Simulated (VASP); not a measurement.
# CoNiPd2 (P4/mmm) in VASP: single point with PBE

Aim: the single point of CoNiPd2 with PBE.

Everything below comes from runs of VASP 6.6.1. Logs are shortened: lines on timing, memory, paths and dates and some standing lists are left out, and cuts for length are marked.

**1. Starting point**

The structure is tetragonal, space group P4/mmm (No. 123). Conventional cell: a = 3.862 Å, b = 3.862 Å, c = 3.643 Å, α = 90.00°, β = 90.00°, γ = 90.00°. Co (site symmetry 4/mmm) is surrounded by 8 Pd at 2.65 Å and 4 Ni at 2.73 Å. Around Ni (site symmetry 4/mmm) lie 8 Pd at 2.65 Å and 4 Co at 2.73 Å. Pd (site symmetry mmm) has 4 Co at 2.65 Å and 4 Ni at 2.65 Å and 4 Pd at 2.73 Å as nearest neighbours.

The cell comes from a database or a generator and needn't be the stable form of this composition.

**2. Single point, PBE, collinear spin, typed start**

Contents of INCAR:

```
ALGO = Normal
EDIFF = 1E-7
ENCUT = 520
GGA = PE
ISIF = 2
ISMEAR = -1
ISPIN = 2
LASPH = True
LCHARG = False
LMAXMIX = 4
LORBIT = 11
LREAL = False
LWAVE = False
MAGMOM = 2 1 0 0
NBANDS = 32
NELM = 150
PREC = Accurate
SIGMA = 0.1
```

Contents of KPOINTS:

```
k-points
0
Gamma
  6 6 6
```

Contents of POSCAR:

```
CoNiPd2
1.0
    3.8618760000      0.0000000000      0.0000000000
    0.0000000000      3.8618760000      0.0000000000
    0.0000000000      0.0000000000      3.6433660000
Co Ni Pd
1 1 2
Direct
    0.0000000000      0.0000000000      0.0000000000
    0.5000000000      0.5000000000      0.0000000000
    0.5000000000      0.0000000000      0.5000000000
    0.0000000000      0.5000000000      0.5000000000
```

Potentials or basis: VASP PAW PBE potentials, release 64 (Co, Ni, Pd).

Launch:

```console
$ cat potpaw_PBE.64/Co/POTCAR potpaw_PBE.64/Ni/POTCAR potpaw_PBE.64/Pd/POTCAR > POTCAR
$ mpirun -np 1 vasp_std > vasp.out
```

OUTCAR:

```text
EDIFF = 1E-7
   ENCUT = 520
   GGA = PE
   ISIF = 2
   ISMEAR = -1
   ISPIN = 2
   LASPH = True
   LORBIT = 11
   LREAL = False
   NELM = 150
   PREC = Accurate

 ion  position               nearest neighbor table
   1  0.000  0.000  0.000-   3 2.65   4 2.65   3 2.65   4 2.65   4 2.65   4 2.65   3 2.65   3 2.65
                             2 2.73   2 2.73   2 2.73   2 2.73
   2  0.500  0.500  0.000-   3 2.65   4 2.65   3 2.65   4 2.65   3 2.65   3 2.65   4 2.65   4 2.65
                             1 2.73   1 2.73   1 2.73   1 2.73
   3  0.500  0.000  0.500-   1 2.65   2 2.65   1 2.65   2 2.65   2 2.65   2 2.65   1 2.65   1 2.65
                             4 2.73   4 2.73   4 2.73   4 2.73
   4  0.000  0.500  0.500-   1 2.65   2 2.65   1 2.65   2 2.65   1 2.65   1 2.65   2 2.65   2 2.65
                             3 2.73   3 2.73   3 2.73   3 2.73

  LATTYP: Found a simple tetragonal cell.
 ALAT       =     3.8618760000
 C/A-ratio  =     0.9434186908

  Lattice vectors:

 A1 = (   3.8618760000,   0.0000000000,   0.0000000000)
 A2 = (   0.0000000000,   3.8618760000,   0.0000000000)
 A3 = (   0.0000000000,   0.0000000000,   3.6433660000)

Analysis of symmetry for initial positions (statically):
=====================================================================
 Subroutine PRICEL returns:
 Original cell was already a primitive cell.

 Routine SETGRP: Setting up the symmetry group for a
 simple tetragonal supercell.

 Subroutine GETGRP returns: Found 16 space group operations
 (whereof 16 operations were pure point group operations)
 out of a pool of 16 trial point group operations.

The static configuration has the point symmetry D_4h.

Analysis of symmetry for dynamics (positions and initial velocities):
=====================================================================
 Subroutine PRICEL returns:
 Original cell was already a primitive cell.

 Routine SETGRP: Setting up the symmetry group for a
 simple tetragonal supercell.

 Subroutine GETGRP returns: Found 16 space group operations
 (whereof 16 operations were pure point group operations)
 out of a pool of 16 trial point group operations.

The dynamic configuration has the point symmetry D_4h.

Analysis of structural, dynamic, and magnetic symmetry:
=====================================================================
 Subroutine PRICEL returns:
 Original cell was already a primitive cell.

 Routine SETGRP: Setting up the symmetry group for a
 simple tetragonal supercell.

 Subroutine GETGRP returns: Found 16 space group operations
 (whereof 16 operations were pure point group operations)
 out of a pool of 16 trial point group operations.

The overall configuration has the point symmetry D_4h.

[... 134 lines left out ...]
  energy-cutoff  :      520.00
  volume of cell :       54.34
 maximum number of plane-waves:      1480
 NGX is ok and might be reduce to    30
   NGX = 15   NGY = 15   NGZ = 13

 number of electron      39.0000036 magnetization       3.4648530

 Free energy of the ion-electron system (eV)
  ---------------------------------------------------
  ext. energy  EPLUGINS =         0.00000000
  ---------------------------------------------------
  free energy    TOTEN  =       -22.79422881 eV

  energy without entropy =      -22.57576800  energy(sigma->0) =      -22.68499841

 E-fermi :   9.2499     XC(G=0): -12.9010

 val. band max:        9.2497265373   @ k =   0.3333   0.0000   0.3333
 cond. band min:       9.2511609307   @ k =   0.5000   0.1667   0.1667
 fundamental gap:      0.0014343933
 Fermi energy:         9.2499319030

 spin component 1

 k-point     1 :       0.0000    0.0000    0.0000
  band No.  band energies     occupation
      1       1.3685      1.00000
      2       3.5020      1.00000
      3       4.0499      1.00000
      4       4.1641      1.00000
      5       4.4654      1.00000
      6       4.4654      1.00000
[... 805 lines left out ...]
     30      22.7639      0.00000
     31      22.9694      0.00000

 [... further k-points ...]

 spin component 2

 k-point     1 :       0.0000    0.0000    0.0000
  band No.  band energies     occupation
      1       1.3962      1.00000
      2       3.7834      1.00000
      3       4.3694      1.00000
      4       4.5254      1.00000
      5       5.0114      1.00000
      6       5.0114      1.00000
[... 805 lines left out ...]
     30      22.9397      0.00000
     31      23.1018      0.00000

 [... further k-points ...]

 [bands above 31 left out]

------------------------ aborting loop because EDIFF is reached ----------------------------------------

  FORCE on cell =-STRESS in cart. coord.  units (eV):
  Direction    XX          YY          ZZ          XY          YZ          ZX
  --------------------------------------------------------------------------------------
  -------------------------------------------------------------------------------------
  Total       -1.1499697     -1.1499697     -0.8804581      0.0000000     -0.0000000      0.0000000
  in kB      -33.9076373    -33.9076373    -25.9609048      0.0000000     -0.0000000      0.0000000
  external PRESSURE =     -31.2587264 kB  Pullay stress =       0.0000000 kB

 VOLUME and BASIS-vectors are now :
 -----------------------------------------------------------------------------
  energy-cutoff  :      520.00
  volume of cell :       54.34
      direct lattice vectors                 reciprocal lattice vectors
     3.861876000  0.000000000  0.000000000     0.258941509  0.000000000  0.000000000
     0.000000000  3.861876000  0.000000000     0.000000000  0.258941509  0.000000000
     0.000000000  0.000000000  3.643366000     0.000000000  0.000000000  0.274471464

 POSITION                                       TOTAL-FORCE (eV/Angst)
 -----------------------------------------------------------------------------------
      0.00000      0.00000      0.00000         0.000000      0.000000      0.000000
      1.93094      1.93094      0.00000         0.000000      0.000000      0.000000
      1.93094      0.00000      1.82168         0.000000      0.000000      0.000000
      0.00000      1.93094      1.82168         0.000000      0.000000      0.000000
 -----------------------------------------------------------------------------------
    total drift:                                0.000000      0.000000     -0.000000

  FREE ENERGIE OF THE ION-ELECTRON SYSTEM (eV)
  ---------------------------------------------------
  free  energy   TOTEN  =       -22.7942288126 eV

  energy  without entropy=      -22.5757680002  energy(sigma->0) =      -22.68499841

 total charge

# of ion       s       p       d       tot
------------------------------------------
    1        0.417   0.373   7.149   7.940
    2        0.439   0.387   8.281   9.107
    3        0.521   0.524   8.470   9.515
    4        0.521   0.524   8.470   9.515
--------------------------------------------------
tot          1.898   1.808  32.370  36.076

 magnetization (x)

# of ion       s       p       d       tot
------------------------------------------
    1        0.007  -0.000   2.018   2.025
    2       -0.004  -0.021   0.837   0.812
    3       -0.012  -0.034   0.374   0.328
    4       -0.012  -0.034   0.374   0.328
--------------------------------------------------
tot         -0.021  -0.089   3.602   3.493
```

stdout:

```text
POSCAR found type information on POSCAR CoNiPd
 POSCAR found :  3 types and       4 ions
 scaLAPACK will be used
 LDA part: xc-table for (Slater+PW92), standard interpolation
 POSCAR, INCAR and KPOINTS ok, starting setup
 FFT: planning ... GRIDC
 FFT: planning ... GRID_SOFT
 FFT: planning ... GRID
 WAVECAR not read
 entering main loop
```

Wall time 89 s (1 thread of Intel Xeon 6975P-C (Granite Rapids), shared host); peak memory 0.25 GiB.

What came out:

```yaml
Free_energy: -22.7942 eV
Pressure: -3.1 GPa
Band_gap_on_the_k_mesh: none (metal or under the smearing width)
Net_moment: 3.46 μB per cell
Site_moments: Co +2.02; Ni +0.81; Pd +0.33 μB
Valence_electrons_inside_the_program's_atomic_spheres: Co 7.94; Ni 9.11; Pd 9.52
```

Stress tensor (GPa, compression positive):
```
-3.39  0.00  0.00
 0.00 -3.39  0.00
 0.00  0.00 -2.60
```

Levels at points of the mesh, in eV from the Fermi level:
Spin up:
| k point | band 18 | band 19 | band 20 | band 21 | band 22 | band 23 | band 24 | band 25 |
| --- | --- | --- | --- | --- | --- | --- | --- | --- |
| (0.00, 0.00, 0.00) | -0.57 | -0.41 | -0.41 | -0.14 | 2.20 | 2.20 | 3.42 | 8.71 |
| (0.50, 0.00, 0.00) | -1.47 | -1.41 | -0.97 | -0.67 | -0.41 | 7.06 | 7.08 | 8.37 |
| (0.50, 0.50, 0.00) | -1.70 | -1.69 | -1.66 | 0.22 | 0.27 | 1.79 | 1.79 | 11.34 |
| (0.00, 0.00, 0.50) | -1.42 | -1.39 | -1.10 | -1.06 | -0.13 | 7.66 | 7.66 | 7.71 |
| (0.50, 0.00, 0.50) | -1.57 | -1.49 | -1.43 | 1.19 | 1.26 | 1.33 | 1.39 | 10.49 |
| (0.50, 0.50, 0.50) | -0.60 | -0.60 | -0.48 | 0.06 | 0.06 | 0.38 | 0.51 | 5.74 |
Spin down:
```tsv
k point	band 14	band 15	band 16	band 17	band 18	band 19	band 20	band 21	band 22	band 23
(0.00, 0.00, 0.00)	0.20	0.38	0.38	0.44	0.44	0.57	0.86	0.86	2.22	2.22
(0.50, 0.00, 0.00)	-0.83	-0.80	-0.43	-0.36	-0.33	-0.26	0.16	0.39	0.86	7.31
(0.50, 0.50, 0.00)	-1.41	-1.40	-1.36	-0.94	-0.39	-0.24	-0.24	1.36	1.52	2.01
(0.00, 0.00, 0.50)	-1.31	-0.84	-0.81	-0.43	-0.43	-0.11	-0.02	0.20	0.56	7.95
(0.50, 0.00, 0.50)	-1.70	-0.87	-0.67	-0.65	-0.26	-0.26	-0.10	1.76	1.79	2.13
(0.50, 0.50, 0.50)	0.01	0.05	0.05	0.14	0.37	0.41	0.42	0.46	0.50	0.50
```
